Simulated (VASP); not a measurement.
A convergence study with VASP on TiC (rock salt): one setting is varied, all else stays as given below, so the limit is that of these other settings.

```xyz
2
Lattice="0.0000 2.1650 2.1650 2.1650 0.0000 2.1650 2.1650 2.1650 0.0000" Properties=species:S:1:pos:R:3 pbc="T T T"
Ti     0.0000     0.0000     0.0000
C      2.1650     2.1650     2.1650
```

Calculation: PBEsol GGA, VASP's PBE PAW potentials (set 64) (plane waves; VASP). The tightest run used: 700 eV cut-off, 24×24×24 Γ-centred mesh, first-order Methfessel-Paxton smearing of 0.10 eV, potentials Ti_sv C.

| setting | E (eV/atom) | pressure (GPa) | irreducible k-points |
|---|---|---|---|
| 1×1×1 mesh | 0.3142 | 124.58 | 1 |
| 2×2×2 mesh | -9.1826 | 7.53 | 3 |
| 3×3×3 mesh | -9.7863 | -5.23 | 4 |
| 4×4×4 mesh | -9.8728 | -7.26 | 8 |
| 5×5×5 mesh | -9.8762 | -6.59 | 10 |

These are the cheaper rows. Estimate the results at 24×24×24 mesh, and how far the last row shown lies from them.

```tsv
quantity	tightest run	last row shown is off by
E (eV/atom)	-9.8978	0.0216
pressure (GPa)	-6.37	-0.23
```

The compound is TiC in the rock salt structure. The cell was not relaxed at this level.
